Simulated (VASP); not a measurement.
These are PBE GGA, VASP's PBE PAW potentials (set 64) (plane waves; VASP) values and carry that method's errors.

VASP input:

**KPOINTS**
```
Automatic mesh
0
G
  1 3 2
```

**INCAR**
```
# general
SYSTEM   =  Bi2S3
PREC     =  Accurate
ENCUT    =  300
LREAL    =  Auto
LASPH    =  .TRUE.

# electronic loop
EDIFF    =  1E-6
NELM     =  100
ALGO     =  Normal
LMAXMIX  =  4

# smearing
ISMEAR   =  0
SIGMA    =  0.01

# functional
GGA      =  PE

# ions
ISIF     =  2

# output
LWAVE    =  .FALSE.
LCHARG   =  .FALSE.
```

File POSCAR:
```
Bi2S3
1.0
 11.4985230000   0.0000000000   0.0000000000
  0.0000000000   3.9650080000   0.0000000000
  0.0000000000   0.0000000000  11.0691030000
Bi S
8 12
Cartesian
  0.2017990786   0.9912520000   3.6122910730
 11.2967239214   2.9737560000   7.4568119270
  5.5474624214   2.9737560000   9.1468425730
  5.9510605786   0.9912520000   1.9222604270
  1.7991738938   2.9737560000   0.3612955219
  9.6993491062   0.9912520000  10.7078074781
  3.9500876062   0.9912520000   5.8958470219
  7.5484353938   2.9737560000   5.1732559781
  5.1949177062   2.9737560000   4.1094044888
  6.3036052938   0.9912520000   6.9596985113
  0.5543437938   0.9912520000   9.6439559887
 10.9441792062   2.9737560000   1.4251470112
  1.3982203968   2.9737560000   4.9097006357
 10.1003026032   0.9912520000   6.1594023643
  4.3510411032   0.9912520000  10.4442521357
  7.1474818968   2.9737560000   0.6248508644
  8.1713103847   0.9912520000   3.4165893320
  3.3272126153   2.9737560000   7.6525136680
  9.0764741153   2.9737560000   8.9511408320
  2.4220488847   0.9912520000   2.1179621680
```

POTCAR, in this order: Bi_d S (PBE.64 set). Program: vasp_std.

What VASP printed:

### OUTCAR
```
 ion  position               nearest neighbor table
   1  0.018  0.250  0.326-  13 2.65  13 2.65  20 2.68  14 3.01  12 3.05  12 3.05
   2  0.982  0.750  0.674-  14 2.65  14 2.65  19 2.68  13 3.01  11 3.05  11 3.05
   3  0.482  0.750  0.826-  15 2.65  15 2.65  18 2.68  16 3.01  10 3.05  10 3.05
   4  0.518  0.250  0.174-  16 2.65  16 2.65  17 2.68  15 3.01   9 3.05   9 3.05
   5  0.156  0.750  0.033-  12 2.58  20 2.72  20 2.72  11 2.94  11 2.94
   6  0.844  0.250  0.967-  11 2.58  19 2.72  19 2.72  12 2.94  12 2.94
   7  0.344  0.250  0.533-  10 2.58  18 2.72  18 2.72   9 2.94   9 2.94
   8  0.656  0.750  0.467-   9 2.58  17 2.72  17 2.72  10 2.94  10 2.94
   9  0.452  0.750  0.371-   8 2.58   7 2.94   7 2.94   4 3.05   4 3.05
  10  0.548  0.250  0.629-   7 2.58   8 2.94   8 2.94   3 3.05   3 3.05
  11  0.048  0.250  0.871-   6 2.58   5 2.94   5 2.94   2 3.05   2 3.05
  12  0.952  0.750  0.129-   5 2.58   6 2.94   6 2.94   1 3.05   1 3.05
  13  0.122  0.750  0.444-   1 2.65   1 2.65   2 3.01
  14  0.878  0.250  0.556-   2 2.65   2 2.65   1 3.01
  15  0.378  0.250  0.944-   3 2.65   3 2.65   4 3.01
  16  0.622  0.750  0.056-   4 2.65   4 2.65   3 3.01
  17  0.711  0.250  0.309-   4 2.68   8 2.72   8 2.72
  18  0.289  0.750  0.691-   3 2.68   7 2.72   7 2.72
  19  0.789  0.750  0.809-   2 2.68   6 2.72   6 2.72
  20  0.211  0.250  0.191-   1 2.68   5 2.72   5 2.72
  LATTYP: Found a simple orthorhombic cell.
 ALAT       =     3.9650080000
 B/A-ratio  =     2.7916975199
 C/A-ratio  =     2.8999999496
 Subroutine PRICEL returns:
 Original cell was already a primitive cell.
 Subroutine GETGRP returns: Found  8 space group operations
The static configuration has the point symmetry S_2 .
 The point group associated with its full space group is D_2h.
The dynamic configuration has the point symmetry S_2 .
 Subroutine INISYM returns: Found  8 space group operations
 Subroutine IBZKPT returns following result:
 Found      4 irreducible k-points:

 Following reciprocal coordinates:
            Coordinates               Weight
  0.000000  0.000000  0.000000      1.000000
  0.000000  0.333333  0.000000      2.000000
  0.000000  0.000000  0.500000      1.000000
  0.000000  0.333333  0.500000      2.000000
   k-points           NKPTS =      4   k-points in BZ     NKDIM =      4   number of bands    NBANDS=    115
   number of dos      NEDOS =    301   number of ions     NIONS =     20
   total plane-waves  NPLWV = 107520
   dimension x,y,z NGX =    70 NGY =   24 NGZ =   64
   dimension x,y,z NGXF=   140 NGYF=   48 NGZF=  128
   ions per type =               8  12
   PREC   = accura    normal or accurate (medium, high low for compatibility)
   ISTART =      0    job   : 0-new  1-cont  2-samecut
   ICHARG =      2    charge: 1-file 2-atom 10-const
   ISPIN  =      1    spin polarized calculation?
   LNONCOLLINEAR =      F non collinear calculations
   LSORBIT =      F    spin-orbit coupling
   INIWAV =      1    electr: 0-lowe 1-rand  2-diag
   ENCUT  =  300.0 eV  22.05 Ry    4.70 a.u.  16.24  5.60 15.63*2*pi/ulx,y,z
   NELM   =    100;   NELMIN=  2; NELMDL= -5     # of ELM steps
   EDIFF  = 0.1E-05   stopping-criterion for ELM
   LREAL  =      T    real-space projection
   NLSPLINE    = F    spline interpolate recip. space projectors
   LMAXMIX     =    4 max onsite mixed and CHGCAR
   VOSKOWN=      0    Vosko Wilk Nusair interpolation
   EDIFFG = 0.1E-04   stopping-criterion for IOM
   NSW    =      0    number of steps for IOM
   NBLOCK =      1;   KBLOCK =      1    inner block; outer block
   IBRION =     -1    ionic relax: 0-MD 1-quasi-New 2-CG
   NFREE  =      0    steps in history (QN), initial steepest desc. (CG)
   ISIF   =      2    stress and relaxation
   ISYM   =      2    0-nonsym 1-usesym 2-fastsym
   TEIN   =    0.0    initial temperature
   TEBEG  =    0.0;   TEEND  =   0.0 temperature during run
   SMASS  =  -3.00    Nose mass-parameter (am)
   PSTRESS=    0.0 pullay stress
   NELECT =     192.0000    total number of electrons
   EFERMI =   0.00;   METHOD = LEGACY
   ISMEAR =     0;   SIGMA  =   0.01  broadening in eV -4-tet -1-fermi 0-gaus
...
```

File OSZICAR:
```
       N       E                     dE             d eps       ncg     rms          rms(c)
DAV:   1     0.181093520758E+04    0.18109E+04   -0.67811E+04   936   0.123E+03
DAV:   2     0.172663929027E+03   -0.16383E+04   -0.15814E+04  1000   0.383E+02
DAV:   3    -0.776902265065E+02   -0.25035E+03   -0.24278E+03  1125   0.173E+02
DAV:   4    -0.921832927406E+02   -0.14493E+02   -0.14276E+02  1072   0.423E+01
DAV:   5    -0.930547932170E+02   -0.87150E+00   -0.86894E+00  1312   0.926E+00    0.174E+01
DAV:   6    -0.872551403224E+02    0.57997E+01   -0.12680E+01  1200   0.109E+01    0.125E+01
DAV:   7    -0.873465274950E+02   -0.91387E-01   -0.31501E+00  1168   0.362E+00    0.663E+00
DAV:   8    -0.873571922391E+02   -0.10665E-01   -0.34839E-01  1192   0.253E+00    0.867E-01
DAV:   9    -0.873458468284E+02    0.11345E-01   -0.60986E-02  1184   0.961E-01    0.459E-01
DAV:  10    -0.873469190698E+02   -0.10722E-02   -0.99053E-03  1216   0.258E-01    0.221E-01
DAV:  11    -0.873476511111E+02   -0.73204E-03   -0.78143E-04  1152   0.101E-01    0.142E-01
DAV:  12    -0.873477358584E+02   -0.84747E-04   -0.30387E-04  1160   0.652E-02    0.303E-02
DAV:  13    -0.873477898691E+02   -0.54011E-04   -0.10134E-04  1040   0.296E-02    0.300E-02
DAV:  14    -0.873477978042E+02   -0.79351E-05   -0.12475E-05   992   0.955E-03    0.140E-02
DAV:  15    -0.873478034933E+02   -0.56891E-05   -0.94768E-06   840   0.990E-03    0.800E-03
DAV:  16    -0.873478036764E+02   -0.18305E-06   -0.10383E-06   696   0.392E-03
   1 F= -.87347804E+02 E0= -.87347804E+02  d E =-.161232E-61
```

OUTCAR:
```
------------------------ aborting loop because EDIFF is reached ----------------------------------------
  FORCE on cell =-STRESS in cart. coord.  units (eV):
  Direction    XX          YY          ZZ          XY          YZ          ZX
  --------------------------------------------------------------------------------------
  Total        8.8231934      9.8508742      6.4384209      0.0000000      0.0000000      0.0000000
  in kB       28.0115941     31.2742425     20.4404944      0.0000000      0.0000000      0.0000000
  external PRESSURE =      26.5754437 kB  Pullay stress =       0.0000000 kB
  volume of cell :      504.66
      direct lattice vectors                 reciprocal lattice vectors
    11.498523000  0.000000000  0.000000000     0.086967691  0.000000000  0.000000000
     0.000000000  3.965008000  0.000000000     0.000000000  0.252206301  0.000000000
     0.000000000  0.000000000 11.069103000     0.000000000  0.000000000  0.090341557
 POSITION                                       TOTAL-FORCE (eV/Angst)
 -----------------------------------------------------------------------------------
      0.20180      0.99125      3.61229        -0.227336     -0.000000     -0.074466
     11.29672      2.97376      7.45681         0.227336      0.000000      0.074466
      5.54746      2.97376      9.14684         0.227336     -0.000000     -0.074466
      5.95106      0.99125      1.92226        -0.227336      0.000000      0.074466
      1.79917      2.97376      0.36130         0.278414      0.000000     -0.172667
      9.69935      0.99125     10.70781        -0.278414     -0.000000      0.172667
      3.95009      0.99125      5.89585        -0.278414     -0.000000     -0.172667
      7.54844      2.97376      5.17326         0.278414      0.000000      0.172667
      5.19492      2.97376      4.10940        -0.265334      0.000000     -0.186456
      6.30361      0.99125      6.95970         0.265334      0.000000      0.186456
      0.55434      0.99125      9.64396         0.265334     -0.000000     -0.186456
     10.94418      2.97376      1.42515        -0.265334      0.000000      0.186456
      1.39822      2.97376      4.90970         0.282688      0.000000      0.144128
     10.10030      0.99125      6.15940        -0.282688     -0.000000     -0.144128
      4.35104      0.99125     10.44425        -0.282688      0.000000      0.144128
      7.14748      2.97376      0.62485         0.282688      0.000000     -0.144128
      8.17131      0.99125      3.41659         0.241150     -0.000000     -0.032843
      3.32721      2.97376      7.65251        -0.241150     -0.000000      0.032843
      9.07647      2.97376      8.95114        -0.241150      0.000000     -0.032843
      2.42205      0.99125      2.11796         0.241150     -0.000000      0.032843
 -----------------------------------------------------------------------------------
    total drift:                               -0.000000     -0.000000      0.000000
  FREE ENERGIE OF THE ION-ELECTRON SYSTEM (eV)
  ---------------------------------------------------
  free  energy   TOTEN  =       -87.3478036764 eV

  energy  without entropy=      -87.3478036764  energy(sigma->0) =      -87.34780368
```
(Selected blocks of OUTCAR.)

At this cut-off the stress carries a Pulay error, which pulls relaxed volumes low.

The structure comes from a computed database's Bi2S3 entry, with its cell rescaled, so the pressure and forces are not those of the entry's own geometry. Neither cell nor atoms were relaxed at this level. The k-mesh is coarse (spacing up to 0.55 per Å, 2π included), so the numbers may not be converged in it. The run is one of a series of settings (KPOINTS 1×3×2 Γ-centred mesh against the base run), some of them coarse on purpose.
